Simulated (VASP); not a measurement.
An input for Quantum ESPRESSO's pw.x (written as the equivalent of a VASP run, and not itself run):

```
&CONTROL
  calculation = 'relax'
  pseudo_dir = './pseudo'
  outdir = './out'
  tprnfor = .true.
  tstress = .true.
  nstep = 30
  forc_conv_thr = 0.00039
/
&SYSTEM
  ibrav = 0
  nat = 2
  ntyp = 2
  ecutwfc = 82.3
  occupations = 'smearing'
  smearing = 'gaussian'
  degauss = 0.003675
  input_dft = 'pbe'
/
&ELECTRONS
  conv_thr = 7.3e-09
  electron_maxstep = 100
/
&IONS
/
ATOMIC_SPECIES
  Sn 118.710 Sn.upf
  Te 127.600 Te.upf
CELL_PARAMETERS angstrom
     0.0000000    3.2102324    3.2102324
     3.2022268    0.0080056    3.2022268
     3.2022268    3.2022268    0.0080056
ATOMIC_POSITIONS crystal
  Sn   0.0000000  0.0000000  0.0000000
  Te   0.5000000  0.5000000  0.5000000
K_POINTS automatic
  8 8 8 0 0 0
```

### Question
Translate this input to VASP (INCAR, KPOINTS, POSCAR, choice of POTCAR).

### Answer
This is not unique; one that fits is 
**POSCAR**
```
SnTe
1
    0.0000000000     3.2102324048     3.2102324048
    3.2022268377     0.0080055671     3.2022268377
    3.2022268377     3.2022268377     0.0080055671
Sn Te
1 1
Direct
  0.0000000000   0.0000000000   0.0000000000
  0.5000000000   0.5000000000   0.5000000000
```

KPOINTS:
```
kpoints
0
G
 8 8 8
0 0 0
```

**INCAR**
```
! general
SYSTEM  = SnTe
PREC    = Accurate
ENCUT   = 480
LREAL   = .FALSE.
LASPH   = .TRUE.

! electronic loop
EDIFF   = 1E-7
NELM    = 100
ALGO    = Normal
LMAXMIX = 4

! smearing
ISMEAR  = 0
SIGMA   = 0.05

! functional
GGA     = PE

! ions
IBRION  = 2
NSW     = 30
ISIF    = 2
EDIFFG  = -0.01

! output
LWAVE   = .FALSE.
LCHARG  = .FALSE.
```

POTCAR, in this order: Sn_d Te (PBE.64 set). Program: vasp_std.

The two are equivalent in intent, not identical: the potentials are each code's own (VASP's PAW set, PseudoDojo norm-conserving files in pw.x), so ENCUT and ecutwfc are chosen apart and not converted; conv_thr bounds pw.x's estimated SCF error, while EDIFF bounds the energy change between steps; forc_conv_thr acts on force components and is met together with etot_conv_thr.

The compound is SnTe in the rock salt structure, which distorts at low temperature. This cell was strained or had an atom moved on purpose.
